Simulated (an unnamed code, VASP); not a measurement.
**Cross-check of WS2 between VASP and the unnamed code**

Wanted: the spread between two codes on one cell, functional and k mesh. The cell is taken from a series of runs on this material, whose earlier steps may have relaxed, scaled, displaced or heated it; both programs get it as it stands.

Calculated with the unnamed code; plane waves, with VASP 6.6.1 beside it; PBEsol.

**1. Starting point**

The cell holds 3 atoms: 1 W and 2 S. Its edges and angles: a = 3.270 Å, b = 3.176 Å, c = 29.504 Å, α = 90.0°, β = 90.0°, γ = 121.0°. Vacuum lies along c.

**2. The unnamed code: zone-centre phonons, PBEsol, pair 1**

The unnamed code runs on its PAW soft_1 files.

Second derivatives magnify differences that forces hide, and they need a tight electronic threshold.

Input file input.yaml:

```yaml
crystal:
  lattice:
    - [3.2701149718, 0.0, 0.0]
    - [-1.6350574859, 2.7230794605, 0.0]
    - [0.0, 0.0, 29.504]
  atoms:
    - { symbol: W, position: [0.0, 0.0, 0.3389370933] }
    - { symbol: S, position: [0.3381159644, 0.6762319287, 0.3916432623] }
    - { symbol: S, position: [0.6618840356, 0.3237680713, 0.2862309243] }
  periodic: [true, true, false]
kpoints:
  mp_grid: { grid: [15, 15, 1] }
hamiltonian:
  xc: pbesol
  pseudopotentials: { kind: paw, paw: { folder: soft_1 }, xc_functional: pbe }
scf:
  occupations: { method: methfessel_paxton, width: 0.2 }
output:
  eigenvalues: true
phonons:
  method: dfpt
```

Launch:

```
$ dft run input.yaml --threads 4 --pin off --max-ram 16384MiB --backend cpu --events-out ev --progress --plain --runs-dir out
```

Numbers of over 12 decimals in the logs are rounded to 6 here.

What it wrote:

```text
Warning: crystal.symmetry: narrowed to the stabiliser of the run's FFT grids — unitary ops 4 → 2. A phonons.method: dfpt run fills in the rows of the dynamical matrix that it does not solve by its symmetry operations, which is exact only for operations that map its FFT grids onto themselves: filled in by any other, the frequencies could depend on the order in which like atoms are typed, or, by more than the grids' own error, on where the crystal sits among the grids' points. Excluded: 2 operations. The run can therefore solve more perturbations, solve them on more k-points, or both, and cost more. [rest of the remark cut]
Engine: dft, aarch64-unknown-linux-gnu
Pseudopotentials: kind: paw
Pseudopotential: W, paw, valence charge 14, recommended cutoff 420 eV (normal), soft_1/W.paw
Pseudopotential: S, paw, valence charge 6, recommended cutoff 420 eV (normal), soft_1/S.paw
Functional definition: PBEsol
  exchange = pbesol_x
  correlation = pbesol_c
Crystal: 3 atoms, lattice volume = 262.727 Å³
Basis set: ecut = 420 eV, 5195 PW (Γ), exchange–correlation on 48×48×400 points (8 copies of the dense FFT grid, shifted against one another)
Bands: 17, of which v1, the nominal top of the filled ones, is band 13 counted from 1 (12 counted from 0)
Symmetry: 4 space group operations
k-points: 64 of 225 (irreducible under 2 space group operations, time reversal used)
Non-local potential: W, projectors of the file, l = 0: 3, l = 1: 2, l = 2: 2, l = 3: 1
Non-local potential: S, projectors of the file, l = 0: 2, l = 1: 2, l = 2: 1
PAW form: soft (Blöchl's): semilocal exchange-correlation on the pseudo side does not see the compensation charge
PAW frozen core: W, regenerated for the run's functional, and the local potential with it (the file was generated under x = pbe(κ = 0.804, μ = 0.219515), c = pbe(β = 0.066725))
PAW frozen core: S, regenerated for the run's functional, and the local potential with it (the file was generated under x = pbe(κ = 0.804, μ = 0.219515), c = pbe(β = 0.066725))
PAW one-centre angular grid: W, 590 points (default); XC on 64 Gauss nodes
PAW one-centre angular grid: S, 110 points (default); XC on 64 Gauss nodes
Initial density: superposition of atomic densities (neutral atoms: chi_scale 0, normalization atom)
Initial wavefunctions: pseudopotential atomic-orbital guess
Functional: x = pbesol(κ = 0.804, μ = 0.123457), c = pbesol(β = 0.046)
SCF iter   1: F=—  HF=-12029.545361 eV  |F-HF|=—  |Δ(HF+E_count)|=         —  Δρ=2.06e-2  dr2=1.30e0  ethr=3.10e-3  ⟨swp⟩=16.2  Hψ=11858  notcnv=0
preconditioner: auto → LDOS  [metal: Δε(μ)=0.103 eV  Ē_g=8.831 eV  σ=0.200 eV  W_gap=0.38  n_scr=16 (ndim 8)  ℏωp=9.7 eV  f_vac=0.757  D(μ)=1.10/eV (n_scr^D=8)  β→1.0]
SCF iter   2: F=—  HF=-12029.289370 eV  |F-HF|=—  |Δ(HF+E_count)|=   2.56e-1  S|Δr|=    0.00e0  Δρ=1.04e-2  dr2=5.61e-1  ethr=3.10e-3  ⟨swp⟩=4.9  Hψ=3901  notcnv=0
SCF iter   3: F=—  HF=-12029.119687 eV  |F-HF|=—  |Δ(HF+E_count)|=   1.70e-1  S|Δr|=    0.00e0  Δρ=2.43e-3  dr2=2.13e-2  ethr=2.16e-3  ⟨swp⟩=3.4  Hψ=2739  notcnv=0
SCF iter   4: F=—  HF=-12029.116418 eV  |F-HF|=—  |Δ(HF+E_count)|=   3.27e-3  S|Δr|=    0.00e0  Δρ=7.45e-4  dr2=1.69e-3  ethr=8.21e-5  ⟨swp⟩=3.4  Hψ=2623  notcnv=0
SCF iter   5: F=—  HF=-12029.115950 eV  |F-HF|=—  |Δ(HF+E_count)|=   4.68e-4  S|Δr|=    0.00e0  Δρ=1.33e-4  dr2=1.56e-5  ethr=6.50e-6  ⟨swp⟩=3.6  Hψ=2609  notcnv=0
SCF iter   6: F=—  HF=-12029.115979 eV  |F-HF|=—  |Δ(HF+E_count)|=   2.91e-5  S|Δr|=    0.00e0  Δρ=2.49e-5  dr2=2.07e-6  ethr=5.98e-8  ⟨swp⟩=4.1  Hψ=2967  notcnv=0
SCF iter   7: F=—  HF=-12029.115864 eV  |F-HF|=—  |Δ(HF+E_count)|=   1.14e-4  S|Δr|=    0.00e0  Δρ=5.59e-6  dr2=6.03e-8  ethr=7.96e-9  ⟨swp⟩=3.6  Hψ=2090  notcnv=0
SCF iter   8: F=—  HF=-12029.115864 eV  |F-HF|=—  |Δ(HF+E_count)|=   1.53e-7  S|Δr|=    0.00e0  Δρ=1.33e-6  dr2=2.73e-9  ethr=2.32e-10  ⟨swp⟩=3.5  Hψ=2675  notcnv=0
SCF iter   9: F=—  HF=-12029.115864 eV  |F-HF|=—  |Δ(HF+E_count)|=   1.25e-8  S|Δr|=    0.00e0  Δρ=2.80e-7  dr2=1.67e-10  ethr=1.05e-11  ⟨swp⟩=3.6  Hψ=2624  notcnv=0
SCF iter  10: F=-12029.115864 eV  HF=-12029.115864 eV  |F-HF|=9.09e-11  |Δ(HF+E_count)|=  3.87e-10  S|Δr|=    0.00e0  Δρ=6.75e-8  dr2=9.24e-12  ethr=1.00e-12  ⟨swp⟩=14.1  Hψ=11166  notcnv=0
SCF 1 converged in 10 iterations: F = -12029.115864 eV  dr2 = 9.24e-12
  greatest PAW one-centre occupation: 0.999 electrons in one spin orbital (limit 2), on the W atom at site 0 (counted from 0), in its partial waves of l = 0
DFPT response loops at Γ: preconditioner auto → none (partly filled bands, converged f_vac=0.764); β = 0.50; Broyden in place of MSR1
SCF converged after 10 iterations
Stability not checked: this state was not tested for a lower state beside it, because cold or Methfessel-Paxton smearing, or corrected tetrahedra, fill the levels in a way that the test cannot read (fill_not_monotonic; see scf.lower_state_search)
Free energy (F): -12029.115864 eV
Harris-Foulkes:  -12029.115864 eV  (|F-HF|=9.09e-11)
Internal energy: -12029.117095 eV  (E = F + TS)
E sigma→0 (E₀):  -12029.116172 eV
Entropy (-TS):   0.001231 eV (0.410 meV/atom)
Fermi energy:    -4.887296 eV
--- Per-component energies (eV) ---
  E_band       = -623.867025
  E_kinetic    = 633.100356
  E_local      = -42420.962470  (includes V_loc(G=0)·N_el)
  E_nonlocal   = 46.915145
  E_hartree    = 20848.216459
  E_xc         = -441.602081
  E_vxc        = -395.861756  (∫ρ·V_xc dr)
  E_paw        = -9635.648957  (= ΣΔE_a)
  E_vpaw       = -183.491378  (= ΣTr[D̂ρ^β])
  E_aug_tail   = 0.000155  (compensation charges beyond the density's cutoff)
  E_ewald      = 18940.518541
  E_core_change = 0.345757  (= ΣΔE_core)
  E_smearing   = 0.001231  (= −TS)
  E_closure    = 0.000000  (closes the sum)
  Σ components = -12029.115864   (vs F -12029.115864, Δ=0.00e0)
--- Band table (eV; the first three rows and the last of 64) ---
  k-point 0: bands = [... 9 lower, -8.1075, -6.0126, -5.7434, -5.6254, -5.5639, -5.3431, -1.4730, -1.3755]
  k-point 1: bands = [... 9 lower, -7.8295, -6.4633, -6.3306, -5.6574, -5.1820, -5.0227, -1.6347, -1.5106]
  k-point 2: bands = [... 9 lower, -7.6118, -7.2765, -6.9820, -5.7623, -4.7419, -4.6841, -2.0748, -1.5601]
  k-point 63: bands = [... 9 lower, -9.5098, -9.2112, -8.0201, -5.1720, -4.5165, -3.2291, -2.2905, -0.3786]
--- Phonons (Γ-DFPT): 9 representative perturbations + reference, on 64 of 225 k-points (Σ response iterations 43) ---
  ASR residual: 8.057e-5 → 0.000e0 eV/Å²; symmetrization residual: 1.485e-5 eV/Å²
  The last average, over the group as it would stand without the narrowing to the FFT grids, took up to 1.060e-6 eV/Å² of the zone centre's force constants
  ASR residual per site (eV/Å²): 8.06e-5 1.43e-5 1.12e-5
  Γ frequencies (cm⁻¹): 0.00 0.00 0.00 207.60 238.98 270.51 275.12 368.79 379.78
  non-analytic LO–TO correction: not included (Born effective charges unavailable; polar crystals: no LO–TO splitting at Γ)
```

Elapsed: 85 s, on 4 threads of Arm Neoverse V1, shared host; peak memory 1.3 GiB.

[end of part 1 of 3]

[Lines on the potential files, build, host, timing and source positions are cut from VASP's logs without a mark.]

[Logs are printed without paths, hosts, clocks, repeated set-up lines and the standing remarks that a program may print on its own settings, such as how far it seeks lower states.]

[Hosts, paths, dates, database ids (printed as entryN), source tags and the programs' standing remarks are cut or masked in the printed files.]

[VASP runs that did not converge can be left out without a line of their own.]
